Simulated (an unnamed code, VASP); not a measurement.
# PtSe2 in two plane-wave programs, part 2 of 2

Aim: how closely do two programs agree when they are given the same cell, functional and k mesh? Of the first pair: The structure shown is the start of the unnamed-code relaxation below; VASP solves that cell, so the two are compared at the walk's first step.

VASP 6.6.1 and the unnamed code.

So far: Set-up; the unnamed code: relaxation, r2SCAN with D3(BJ); VASP: single point, r2SCAN with D3(BJ), start cell, pair 1.

### 3. VASP: single point, r2SCAN with D3(BJ), start cell, pair 1 (continued)

Level of this step: r2SCAN with D3(BJ); plane waves and PAW (Se, Pt) (VASP).

Numbers of over 12 decimals in the logs are rounded to 6 here.

From OUTCAR (step 3):

```text
ion  position               nearest neighbor table
   1  0.333  0.667  0.000-   3 2.49   3 2.49   3 2.49
   2  0.667  0.333  0.512-   3 2.49   3 2.49   3 2.49
   3  0.000  0.000  0.256-   1 2.49   2 2.49   2 2.49   1 2.49   2 2.49   1 2.49

  LATTYP: Found a hexagonal cell.
 ALAT       =     3.6850000000
 C/A-ratio  =     1.3785617368

 Subroutine GETGRP returns: Found 12 space group operations
 (whereof  6 operations were pure point group operations)

The static configuration has the point symmetry C_3v.
 The point group associated with its full space group is D_3d.

 Found     50 irreducible k-points:

   k-points           NKPTS =     50   k-points in BZ     NKDIM =     50   number of bands    NBANDS=     17

   dimension x,y,z NGX =    28 NGY =   28 NGZ =   36
   dimension x,y,z NGXF=    56 NGYF=   56 NGZF=   72

   ENCUT  =  440.0 eV  32.34 Ry    5.69 a.u.   6.30  6.30  8.69*2*pi/ulx,y,z

   NELECT =      22.0000    total number of electrons

 k-points in reciprocal lattice and weights: Automatic mesh
   0.00000000  0.00000000  0.00000000       0.003
   0.12500000  0.00000000  0.00000000       0.016
   0.25000000  0.00000000  0.00000000       0.016
   0.37500000  0.00000000  0.00000000       0.016
   0.50000000  0.00000000  0.00000000       0.008
   0.12500000  0.12500000  0.00000000       0.016
   0.25000000  0.12500000  0.00000000       0.031
   0.37500000  0.12500000  0.00000000       0.031
   0.25000000  0.25000000  0.00000000       0.016
[...]
0.25000000  0.25000000  0.50000000       0.016
   0.37500000  0.25000000  0.50000000       0.016

 average (electrostatic) potential at core
       1 -57.0395       2 -57.0395       3 -74.0865

 E-fermi :   6.7254

 k-point     1 :       0.0000    0.0000    0.0000
  band No.  band energies     occupation
    ...
      6       2.2637      2.00000
      7       2.2637      2.00000
      8       3.6613      2.00000
      9       5.4489      2.00000
     10       5.4489      2.00000
     11       6.9838      0.00000
     12       8.0333      0.00000
     13       8.0333      0.00000
     14      10.6252      0.00000
     15      11.4629      0.00000
    ...

 k-point     2 :       0.1250    0.0000    0.0000
  band No.  band energies     occupation
    ...
      7       2.1448      2.00000
      8       3.3568      2.00000
      9       4.8533      2.00000
     10       5.2609      2.00000
     11       6.3362      2.00000
     12       8.0338      0.00000
     13       8.1083      0.00000
     14      11.6625      0.00000
     15      12.3503      0.00000
     16      13.9701      0.00000
    ...

 k-point     3 :       0.2500    0.0000    0.0000
  band No.  band energies     occupation
    ...
      7       1.9904      2.00000
      8       2.8218      2.00000
      9       4.2195      2.00000
     10       4.6377      2.00000
     11       5.1195      2.00000
     12       8.0647      0.00000
     13       8.4409      0.00000
     14      11.8377      0.00000
     15      13.5341      0.00000
     16      14.8635      0.00000
    ...

 Edisp (eV)   -0.68395

  Total       1.85010     1.85010     0.99445    -0.00000    -0.00000     0.00000
  in kB      49.61778    49.61779    26.67004    -0.00000    -0.00000     0.00000
  external pressure =       41.97 kB  Pullay stress =        0.00 kB

  energy-cutoff  :      440.00
  volume of cell :       59.74
      direct lattice vectors                 reciprocal lattice vectors
     3.685000000  0.000000000  0.000000000     0.271370421  0.156675766  0.000000000
    -1.842500000  3.191304000  0.000000000     0.000000000  0.313351533  0.000000000
     0.000000000  0.000000000  5.080000000     0.000000000  0.000000000  0.196850394

 POSITION                                       TOTAL-FORCE (eV/Angst)
 -----------------------------------------------------------------------------------
     -0.00000      2.12754      0.00000         0.000000     -0.000000     -0.153265
      1.84250      1.06377      2.60000        -0.000000      0.000000      0.153265
      0.00000      0.00000      1.30000        -0.000000      0.000000      0.000000
 -----------------------------------------------------------------------------------
    total drift:                               -0.000000      0.000000      0.000012

  FREE ENERGIE OF THE ION-ELECTRON SYSTEM (eV)
  ---------------------------------------------------
  free  energy   TOTEN  =       -82.0834387740 eV

  energy  without entropy=      -82.0833744929  energy(sigma->0) =      -82.08340663

 total charge
# of ion       s       p       d       tot
------------------------------------------
    1        1.484   2.297   0.071   3.852
    2        1.484   2.297   0.071   3.852
    3        0.685   0.729   8.015   9.429
--------------------------------------------------
tot          3.653   5.323   8.156  17.132

[... 3 further parts left out ...]
```

The run ends at a pressure of 4.20 GPa, with forces up to 0.15 eV/Å.

### 4. Side by side

Known differences besides the potentials themselves: VASP keeps PBE cores, the unnamed code makes them for the functional; fixed occupations in the unnamed code, narrow Gaussian smearing in VASP; the data sets hold 50 valence electrons in the unnamed code (on its default PAW (the set named soft_2) files) and 22 in VASP; the cutoff is 500 eV in the unnamed code and 440 eV in VASP. Total energies have different zeros and are not compared.

Forces (eV/Å; atoms numbered as in POSCAR):

```
atom       unnamed x, y, z          VASP x, y, z
 Se1  0.000, 0.000, -0.124  0.000, 0.000, -0.153
 Se2   0.000, 0.000, 0.124   0.000, 0.000, 0.153
 Pt3   0.000, 0.000, 0.000   0.000, 0.000, 0.000
```

The forces differ by 14 meV/Å r.m.s., which is 19.0 % of the r.m.s. force of 0.072 eV/Å (both taken over all components).

### 5. The unnamed code: relaxation, r2SCAN with D3(BJ)

This run makes the geometry at which the two programs are then compared. The cell compared in this pair holds 63.46 Å³, against 59.74 Å³ for the pair before.

The structure compared here is the end of the unnamed-code relaxation.

This is the run of step 2 again, met here at its other cell.

### 6. VASP: single point, r2SCAN with D3(BJ), cell relaxed in part, pair 2

The same cell, functional and mesh now go to VASP, with its own data sets.

Contents of INCAR:

```
SYSTEM = PtSe2
PREC = Accurate
ENCUT = 550
EDIFF = 1E-06
NELM = 120
ISMEAR = 0
SIGMA = 0.01
LREAL = .FALSE.
ALGO = Normal
METAGGA = R2SCAN
IVDW = 12
VDW_S6 = 1
VDW_S8 = 0.78981345
VDW_A1 = 0.49484001
VDW_A2 = 5.73083694
LASPH = .TRUE.
NBANDS = 17
LORBIT = 11
LWAVE = .FALSE.
LCHARG = .FALSE.
ISIF = 2
GGA_COMPAT = .FALSE.
LMIXTAU = .TRUE.
KPAR = 2
```

Contents of POSCAR:

```
PtSe2
1.0
    3.6850000000      0.0000000000      0.0000000000
   -1.8425000000      3.1913036129      0.0000000000
    0.0000000000      0.0000000000      5.3959384164
Se Pt
2 1
Direct
    0.3333333333      0.6666666667      0.0112491963
    0.6666666667      0.3333333333      0.5005618273
    0.0000000000      0.0000000000      0.2559055118
```

Contents of KPOINTS:

```
Automatic mesh
0
Gamma
8 8 6
0 0 0
```

Potentials, in the order of the species: Se and Pt (PBE family, release 64).

Run with:

```console
> mpirun -np 2 vasp_std
```

Output:

```text
[banner, memory and clock lines left out]
running    2 mpi-ranks, on    1 nodes
[...]
[... a notice as in an earlier step ...]

 LDA part: xc-table for (None), standard interpolation
 POSCAR, INCAR and KPOINTS ok, starting setup
[...]
entering main loop
       N       E                     dE             d eps       ncg     rms          rms(c)
DAV:   1     0.430916785200E+02    0.43092E+02   -0.10737E+04  1700   0.123E+03
DAV:   2    -0.826111624237E+02   -0.12570E+03   -0.12277E+03  2167   0.223E+02
DAV:   3    -0.875217320183E+02   -0.49106E+01   -0.48853E+01  2085   0.460E+01
DAV:   4    -0.875565612164E+02   -0.34829E-01   -0.34815E-01  2145   0.410E+00
[...]
DAV:  15    -0.814622685123E+02   -0.30487E-04   -0.12801E-05  1781   0.377E-02    0.370E-03
DAV:  16    -0.814622700854E+02   -0.15731E-05   -0.68565E-07  1355   0.772E-03    0.245E-03
DAV:  17    -0.814622708177E+02   -0.73228E-06   -0.79105E-07  1026   0.855E-03
   1 F= -.82103988E+02 E0= -.82103988E+02  d E =-.732792E-10
```

OUTCAR, selected parts (step 6):

```text
 Edisp (eV)   -0.64172

  Total       0.81836     0.81836     0.01992     0.00000     0.00000     0.00000
  in kB      20.66248    20.66248     0.50293     0.00000     0.00000     0.00000
  external pressure =       13.94 kB  Pullay stress =        0.00 kB

 POSITION                                       TOTAL-FORCE (eV/Angst)
 -----------------------------------------------------------------------------------
     -0.00000      2.12754      0.06070         0.000000     -0.000000     -0.014279
      1.84250      1.06377      2.70100        -0.000000      0.000000      0.014279
      0.00000      0.00000      1.38085        -0.000000      0.000000     -0.000000
 -----------------------------------------------------------------------------------
    total drift:                               -0.000000     -0.000000     -0.000000

  FREE ENERGIE OF THE ION-ELECTRON SYSTEM (eV)
  ---------------------------------------------------
  free  energy   TOTEN  =       -82.1039875584 eV

  energy  without entropy=      -82.1039875583  energy(sigma->0) =      -82.10398756

[... 1 part as in an earlier step ...]

[... 2 further parts left out ...]
[key lines of the parts left out:]
E-fermi :   5.8672
```

The run ends at a pressure of 1.39 GPa, with forces up to 0.014 eV/Å.

### 7. Side by side

What differs besides the data sets and the points named for the pairs above, as far as they apply: the data sets hold 50 valence electrons in the unnamed code (on its default PAW (the set named soft_2) files) and 22 in VASP; the cutoff is 500 eV in the unnamed code and 550 eV in VASP; the unnamed code's pressure holds a Pulay correction, VASP's none. Total energies have different zeros and are not compared.

Compared:

```
              quantity  unnamed  VASP  difference
        pressure (GPa)    1.30   1.39       -0.10
gap on the k mesh (eV)   0.085  0.074      +0.011
```

The largest component of a force difference here is 15 meV/Å. A gap on the mesh is an upper bound, since the band edges may lie between its points; neither run holds spin-orbit coupling, which can move the band edges of a compound of Pt.

### 8. Summary of results

| Property | Result |
| --- | --- |
| r.m.s. force difference (single point, r2SCAN with D3(BJ), start cell, pair 1) | 14 meV/Å |
| difference in gap on the k mesh (single point, r2SCAN with D3(BJ), cell relaxed in part, pair 2) | 0.011 eV |
| r.m.s. force difference (single point, r2SCAN with D3(BJ), cell relaxed in part, pair 2) | 6.9 meV/Å |

What this shows: The r.m.s. force difference is 14 meV/Å (single point, r2SCAN with D3(BJ), start cell, pair 1), beyond the 12 meV/Å picked in this series as the mark of a large difference. The data sets hold unlike numbers of valence electrons (50 in the unnamed code and 22 in VASP), so part of the differences may come from the potentials. What causes the difference of the single point, r2SCAN with D3(BJ), start cell, pair 1 pair stays open here. Such differences can come from data sets, numerical settings and the points named under the comparisons, not from the functional's error against experiment.

[Lines on the potential files, build, host, timing and source positions are cut from VASP's logs without a mark.]

[Logs are printed without paths, hosts, clocks, repeated set-up lines and the standing remarks that a program may print on its own settings, such as how far it seeks lower states.]

[Hosts, paths, dates, database ids (printed as entryN), source tags and the programs' standing remarks are cut or masked in the printed files.]

[VASP runs that did not converge can be left out without a line of their own.]
